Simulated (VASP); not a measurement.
# MnBiW2N (P4/mmm) in VASP: relaxation of cell and atoms with PBE

Aim: the relaxation of cell and atoms of MnBiW2N with PBE.

All numbers are computed with VASP 6.6.1; they aren't measurements. Logs are shortened: lines on timing, memory, paths and dates and some standing lists are left out, and cuts for length are marked.

## (1) The cell of the first run

The structure is tetragonal, space group P4/mmm (No. 123). The conventional cell has a = 4.230 Å, b = 4.230 Å, c = 4.860 Å, α = 90.00°, β = 90.00°, γ = 90.00°. Mn (site symmetry 4/mmm) has 4 W at 2.12 Å and 2 Bi at 2.43 Å within 2.8 Å. Within 3.3 Å of Bi (site symmetry 4/mmm) lie 2 Mn at 2.43 Å and 4 N at 2.99 Å and 8 W at 3.22 Å. W (site symmetry mmm) has 2 Mn at 2.12 Å within 2.8 Å. N (site symmetry 4/mmm) has 4 Bi at 2.99 Å and 8 W at 3.22 Å and 8 Mn at 3.85 Å within 3.9 Å.

The cell was generated, and may not be a known phase.

## (2) Relaxation of cell and atoms, PBE, collinear spin, ferromagnetic start

Contents of INCAR:

```
  PREC = Accurate
  ENCUT = 600
  EDIFF = 1E-7
  ISMEAR = 0
  SIGMA = 0.2
  LREAL = F
  LASPH = T
  NELM = 200
  ALGO = Normal
  ISIF = 3
  LWAVE = F
  LCHARG = F
  ISPIN = 2
  MAGMOM = 4 0 0 0 0
  LORBIT = 11
  LMAXMIX = 4
  GGA = PE
  IBRION = 2
  NSW = 36
  EDIFFG = -0.08
  GGA_COMPAT = F
  NELMIN = 4
```

Contents of KPOINTS:

```
regular mesh
0
Gamma
  4 4 4
```

Contents of POSCAR:

```
MnBiW2N
1.0
    4.2304839600      0.0000000000      0.0000000000
    0.0000000000      4.2304839600      0.0000000000
    0.0000000000      0.0000000000      4.8596458100
Mn Bi W N
1 1 2 1
Direct
    0.0000000000      0.0000000000      0.5000000000
    0.0000000000      0.0000000000      0.0000000000
    0.5000000000      0.0000000000      0.5000000000
    0.0000000000      0.5000000000      0.5000000000
    0.5000000000      0.5000000000      0.0000000000
```

Potentials or basis: VASP PAW PBE potentials, release 64 (Mn_pv, Bi_d, W_sv, N).

Command:

```sh
cat potpaw_PBE.64/Mn_pv/POTCAR potpaw_PBE.64/Bi_d/POTCAR potpaw_PBE.64/W_sv/POTCAR potpaw_PBE.64/N/POTCAR > POTCAR
mpirun -np 1 vasp_std > vasp.out
```

OUTCAR:

```text
PREC = Accurate
   ENCUT = 600
   EDIFF = 1E-7
   ISMEAR = 0
   LREAL = F
   LASPH = T
   NELM = 200
   ISIF = 3
   ISPIN = 2
   LORBIT = 11
   GGA = PE
   IBRION = 2
   NSW = 36
   EDIFFG = -0.08
   NELMIN = 4

 ion  position               nearest neighbor table
   1  0.000  0.000  0.500-   3 2.12   4 2.12   4 2.12   3 2.12   2 2.43   2 2.43
   2  0.000  0.000  0.000-   1 2.43   1 2.43   4 3.22   3 3.22   3 3.22   4 3.22   4 3.22   4 3.22
                             3 3.22   3 3.22
   3  0.500  0.000  0.500-   1 2.12   1 2.12   4 2.99   4 2.99   4 2.99   4 2.99   2 3.22   2 3.22
                             2 3.22   2 3.22
   4  0.000  0.500  0.500-   1 2.12   1 2.12   3 2.99   3 2.99   3 2.99   3 2.99   2 3.22   2 3.22
                             2 3.22   2 3.22
   5  0.500  0.500  0.000-

  LATTYP: Found a simple tetragonal cell.
 ALAT       =     4.2304839600
 C/A-ratio  =     1.1487210106

  Lattice vectors:

 A1 = (   4.2304839600,   0.0000000000,   0.0000000000)
 A2 = (   0.0000000000,   4.2304839600,   0.0000000000)
 A3 = (   0.0000000000,   0.0000000000,   4.8596458100)

Analysis of symmetry for initial positions (statically):
=====================================================================
 Subroutine PRICEL returns:
 Original cell was already a primitive cell.

 Routine SETGRP: Setting up the symmetry group for a
 simple tetragonal supercell.

 Subroutine GETGRP returns: Found 16 space group operations
 (whereof 16 operations were pure point group operations)
 out of a pool of 16 trial point group operations.

The static configuration has the point symmetry D_4h.

Analysis of symmetry for dynamics (positions and initial velocities):
=====================================================================
 Subroutine PRICEL returns:
 Original cell was already a primitive cell.

 Routine SETGRP: Setting up the symmetry group for a
 simple tetragonal supercell.

 Subroutine GETGRP returns: Found 16 space group operations
 (whereof 16 operations were pure point group operations)
 out of a pool of 16 trial point group operations.

The dynamic configuration has the point symmetry D_4h.

Analysis of structural, dynamic, and magnetic symmetry:
=====================================================================
 Subroutine PRICEL returns:
 Original cell was already a primitive cell.

 Routine SETGRP: Setting up the symmetry group for a
 simple tetragonal supercell.

 Subroutine GETGRP returns: Found 16 space group operations
 (whereof 16 operations were pure point group operations)
 out of a pool of 16 trial point group operations.

The overall configuration has the point symmetry D_4h.

 Subroutine INISYM returns: Found 16 space group operations
 (whereof 16 operations are pure point group operations),
 and found     1 'primitive' translations

----------------------------------------------------------------------------------------

                                     Primitive cell

  volume of cell :      86.9731

  direct lattice vectors                    reciprocal lattice vectors
     4.230483960  0.000000000  0.000000000     0.236379575  0.000000000  0.000000000
     0.000000000  4.230483960  0.000000000     0.000000000  0.236379575  0.000000000
     0.000000000  0.000000000  4.859645810     0.000000000  0.000000000  0.205776314

  length of vectors
     4.230483960  4.230483960  4.859645810     0.236379575  0.236379575  0.205776314

  position of ions in fractional coordinates (direct lattice)
     0.000000000  0.000000000  0.500000000
     0.000000000  0.000000000  0.000000000
     0.500000000  0.000000000  0.500000000
     0.000000000  0.500000000  0.500000000
     0.500000000  0.500000000  0.000000000

  ion indices of the primitive-cell ions
   primitive index   ion index
                 1           1
                 2           2
                 3           3
                 4           4
                 5           5

----------------------------------------------------------------------------------------

 KPOINTS: regular mesh

Automatic generation of k-mesh.
 Grid dimensions read from file:
 generate k-points for:    4    4    4

 Generating k-lattice:

  Cartesian coordinates                     Fractional coordinates (reciprocal lattice)
     0.059094894  0.000000000  0.000000000     0.250000000  0.000000000  0.000000000
     0.000000000  0.059094894  0.000000000     0.000000000  0.250000000  0.000000000
     0.000000000  0.000000000  0.051444078     0.000000000  0.000000000  0.250000000

  Length of vectors
     0.059094894  0.059094894  0.051444078

  Shift w.r.t. Gamma in fractional coordinates (k-lattice)
     0.000000000  0.000000000  0.000000000

 Subroutine IBZKPT returns following result:
 ===========================================

 Found     18 irreducible k-points:

 Following reciprocal coordinates:
            Coordinates               Weight
  0.000000  0.000000  0.000000      1.000000
  0.250000  0.000000  0.000000      4.000000
  0.500000  0.000000  0.000000      2.000000
  0.250000  0.250000  0.000000      4.000000
  0.500000  0.250000  0.000000      4.000000
  0.500000  0.500000  0.000000      1.000000
[... 10 lines left out ...]
  0.500000  0.250000  0.500000      4.000000
  0.500000  0.500000  0.500000      1.000000
   k-points           NKPTS =     18   k-points in BZ     NKDIM =     18   number of bands    NBANDS=     38
   number of dos      NEDOS =    301   number of ions     NIONS =      5
   total plane-waves  NPLWV =  51840
   dimension x,y,z NGX =    36 NGY =   36 NGZ =   40
   dimension x,y,z NGXF=    72 NGYF=   72 NGZF=   80
   ions per type =               1   1   2   1
   NGX,Y,Z   is equivalent  to a cutoff of  14.15, 14.15, 13.68 a.u.
   NGXF,Y,Z  is equivalent  to a cutoff of  28.29, 28.29, 27.37 a.u.
 SYSTEM =  unknown system
   PREC   = accura    normal or accurate (medium, high low for compatibility)
   ISTART =      0    job   : 0-new  1-cont  2-samecut
   ICHARG =      2    charge: 1-file 2-atom 10-const
   ISPIN  =      2    spin polarized calculation?
   LNONCOLLINEAR =      F non collinear calculations
   LSORBIT =      F    spin-orbit coupling
   LASPH  =      T    aspherical Exc in radial PAW
   ENCUT  =  600.0 eV  44.10 Ry    6.64 a.u.   8.45  8.45  9.71*2*pi/ulx,y,z
   NELM   =    200;   NELMIN=  4; NELMDL= -5     # of ELM steps
   EDIFF  = 0.1E-06   stopping-criterion for ELM
   LREAL  =      F    real-space projection
   EDIFFG = -.8E-01   stopping-criterion for IOM
   NSW    =     36    number of steps for IOM
   IBRION =      2    ionic relax: 0-MD 1-quasi-New 2-CG
   NFREE  =      1    steps in history (QN), initial steepest desc. (CG)
   ISIF   =      3    stress and relaxation
   ISYM   =      2    0-nonsym 1-usesym 2-fastsym
   POTIM  = 0.5000    time-step for ionic-motion
   TEBEG  =    0.0;   TEEND  =   0.0 temperature during run
   PSTRESS=    0.0 pullay stress
   NELECT =      61.0000    total number of electrons
   NUPDOWN=      -1.0000    fix difference up-down
   EMIN   =  10.00;   EMAX   =-10.00  energy-range for DOS
   EFERMI =   0.00;   METHOD = LEGACY
   ISMEAR =     0;   SIGMA  =   0.20  broadening in eV -4-tet -1-fermi 0-gaus
   EFERMI_NEDOS =   21; number of points for ismear=-14 and -15
   IALGO  =     38    algorithm
   IMIX   =      4    mixing-type and parameters
     AMIX     =   0.40;   BMIX     =  1.00
     AMIX_MAG =   1.60;   BMIX_MAG =  1.00
  volume/ion in A,a.u.               =      17.39       117.38
  Fermi-wavevector in a.u.,A,eV,Ry     =   1.454532  2.748666 28.785337  2.115663
  Thomas-Fermi vector in A             =   2.571672
   LORBIT       =     11    0 simple, 1 ext, 2 COOP (PROOUT), +10 PAW based schemes
   GGA     = PE    functional components
   LHFCALC =     F    Hartree Fock is set to
   AEXX    =    0.0000 exact exchange contribution
   IVDW    =     0    specifies the selected vdW correction
   LEPSILON=     F    determine dielectric tensor
   LRPA    =     F    only Hartree local field effects (RPA)
 conjugate gradient relaxation of ions
 spin polarized calculation
 Gauss-broadening in eV      SIGMA  =   0.20
  energy-cutoff  :      600.00
  volume of cell :       86.97
 maximum number of plane-waves:      2924
 NGX is ok and might be reduce to    36
   NGX = 17   NGY = 17   NGZ = 19

--------------------------------------- Ionic step        1  -------------------------------------------

 number of electron      61.0000004 magnetization      -0.0149371

 number of electron      61.0000004 magnetization       0.0054575

 Free energy of the ion-electron system (eV)
  ---------------------------------------------------
  ext. energy  EPLUGINS =         0.00000000
  ---------------------------------------------------
  free energy    TOTEN  =       -34.46765521 eV

  energy without entropy =      -34.35852516  energy(sigma->0) =      -34.41309019

------------------------ aborting loop because EDIFF is reached ----------------------------------------

  FORCE on cell =-STRESS in cart. coord.  units (eV):
  Direction    XX          YY          ZZ          XY          YZ          ZX
  --------------------------------------------------------------------------------------
  -------------------------------------------------------------------------------------
  Total       15.3846691     15.3846691      5.4857187      0.0000000      0.0000000      0.0000000
  in kB      283.4092488    283.4092488    101.0553696      0.0000000      0.0000000      0.0000000
  external PRESSURE =     222.6246224 kB  Pullay stress =       0.0000000 kB
[... 184 lines left out ...]
  energy  without entropy=      -35.1582744817  energy(sigma->0) =      -35.22123587

--------------------------------------- Ionic step        6  -------------------------------------------

 number of electron      60.9999999 magnetization      -0.0002328

 Free energy of the ion-electron system (eV)
  ---------------------------------------------------
  ext. energy  EPLUGINS =         0.00000000
  ---------------------------------------------------
  free energy    TOTEN  =       -35.28865295 eV

  energy without entropy =      -35.16321119  energy(sigma->0) =      -35.22593207

 E-fermi :   6.9712     XC(G=0): -11.1896

 val. band max:        6.9615147231   @ k =   0.2500   0.2500   0.5000
 cond. band min:       6.9939332285   @ k =   0.5000   0.5000   0.5000
 fundamental gap:      0.0324185054
 Fermi energy:         6.9712087954

 spin component 1

 k-point     1 :       0.0000    0.0000    0.0000
  band No.  band energies     occupation
      1     -67.4809      1.00000
      2     -67.4649      1.00000
      3     -41.2617      1.00000
      4     -41.2617      1.00000
      5     -41.0346      1.00000
      6     -31.7856      1.00000
[... 727 lines left out ...]
     37       8.2932      0.00000
     38       9.2018      0.00000
 Fermi energy:         6.9712087954

 spin component 2

 k-point     1 :       0.0000    0.0000    0.0000
  band No.  band energies     occupation
      1     -67.4810      1.00000
      2     -67.4649      1.00000
      3     -41.2617      1.00000
      4     -41.2617      1.00000
      5     -41.0346      1.00000
      6     -31.7857      1.00000
[... 759 lines left out ...]
  FREE ENERGIE OF THE ION-ELECTRON SYSTEM (eV)
  ---------------------------------------------------
  free  energy   TOTEN  =       -35.2886529506 eV

  energy  without entropy=      -35.1632111854  energy(sigma->0) =      -35.22593207

 reached required accuracy - stopping structural energy minimisation

 total charge

# of ion       s       p       d       tot
------------------------------------------
    1        0.478   6.501   5.656  12.635
    2        1.507   1.306   9.975  12.788
    3        2.401   6.155   3.345  11.901
    4        2.401   6.155   3.345  11.901
    5        1.361   1.944   0.000   3.305
--------------------------------------------------
tot          8.147  22.062  22.323  52.531

 magnetization (x)

# of ion       s       p       d       tot
------------------------------------------
    1       -0.000   0.000   0.000   0.000
    2       -0.000   0.000  -0.000   0.000
    3       -0.000  -0.000  -0.000  -0.000
    4       -0.000  -0.000  -0.000  -0.000
    5        0.000  -0.000   0.000  -0.000
--------------------------------------------------
tot         -0.000   0.000  -0.000  -0.000
```

Run time: 33 min. Hardware: 1 thread of Intel Xeon 8259CL, shared host; peak memory 0.36 GiB.

What came out:

```yaml
Free_energy: -35.2887 eV
Relaxed_volume: 19.61 Å³/atom
Relaxed_cell: a = 4.466 Å, b = 4.466 Å, c = 4.917 Å, α = 90.00°, β = 90.00°, γ = 90.00°
Space_group_after_relaxing_to_0.1_Å: P4/mmm (No. 123)
Energy_gained_by_relaxing: 164.2 meV/atom
Ionic_steps: 6
Pressure_after_relaxing: 0.1 GPa
Net_moment: 0.00 μB per cell
Valence_electrons_inside_the_program's_atomic_spheres: Mn 12.63; Bi 12.79; W 11.90; N 3.31
```

Stress tensor (GPa, compression positive):
```
 0.23  0.00  0.00
 0.00  0.23  0.00
 0.00  0.00 -0.32
```

The path:
| step | energy change (eV) | largest force (eV/Å) | pressure (GPa) | volume (Å³) |
| --- | --- | --- | --- | --- |
| 1 | 0.0000 | 0.0000 | 22.26 | 86.97 |
| 2 | 0.7576 | 0.0000 | -16.98 | 120.78 |
| 3 | -0.8134 | 0.0000 | -1.37 | 99.37 |
| 4 | -0.8164 | 0.0000 | -0.53 | 98.71 |
| 5 | -0.8165 | 0.0000 | -0.20 | 98.47 |
| 6 | -0.8210 | 0.0000 | 0.05 | 98.05 |

Final structure:
```
Mn Bi W N
1.0
     4.46555    0.00000    0.00000
     0.00000    4.46555    0.00000
     0.00000    0.00000    4.91688
Mn Bi W N
1 1 2 1
Direct
  0.00000 0.00000 0.50000
  0.00000 0.00000 0.00000
  0.50000 0.00000 0.50000
  0.00000 0.50000 0.50000
  0.50000 0.50000 0.00000
```

Levels at points of the mesh, in eV from the Fermi level:
Spin up:
```tsv
k point	band 28	band 29	band 30	band 31	band 32	band 33	band 34	band 35
(0.00, 0.00, 0.00)	-0.65	-0.49	0.13	0.41	0.41	0.95	1.06	1.06
(0.50, 0.00, 0.00)	-1.07	-1.07	-0.99	-0.53	-0.04	0.45	0.90	0.94
(0.50, 0.50, 0.00)	-0.96	-0.73	-0.26	-0.26	0.50	0.92	0.92	1.10
(0.00, 0.00, 0.50)	-0.44	0.17	1.04	1.04	1.52	2.16	2.16	2.51
(0.50, 0.00, 0.50)	-1.11	-0.90	-0.40	-0.32	0.27	0.28	0.47	1.00
(0.50, 0.50, 0.50)	-1.03	-0.96	-0.85	-0.70	-0.35	-0.35	0.02	0.02
```
Spin down:
| k point | band 28 | band 29 | band 30 | band 31 | band 32 | band 33 | band 34 | band 35 |
| --- | --- | --- | --- | --- | --- | --- | --- | --- |
| (0.00, 0.00, 0.00) | -0.65 | -0.49 | 0.13 | 0.41 | 0.41 | 0.95 | 1.06 | 1.06 |
| (0.50, 0.00, 0.00) | -1.07 | -1.07 | -0.99 | -0.53 | -0.04 | 0.45 | 0.90 | 0.94 |
| (0.50, 0.50, 0.00) | -0.96 | -0.73 | -0.26 | -0.26 | 0.50 | 0.92 | 0.92 | 1.10 |
| (0.00, 0.00, 0.50) | -0.44 | 0.17 | 1.04 | 1.04 | 1.52 | 2.16 | 2.16 | 2.51 |
| (0.50, 0.00, 0.50) | -1.11 | -0.90 | -0.40 | -0.32 | 0.27 | 0.28 | 0.47 | 1.05 |
| (0.50, 0.50, 0.50) | -1.03 | -0.96 | -0.85 | -0.70 | -0.35 | -0.35 | 0.02 | 0.02 |

Caveat: the k points lie up to 0.35 Å⁻¹ apart in the final cell; the moments typed at the start vanished in this run; spin-orbit coupling is left out, which moves the levels of the heavy elements. With open d or f shells a metallic result of PBE can be an artefact of self-interaction; +U or a hybrid may open a gap.
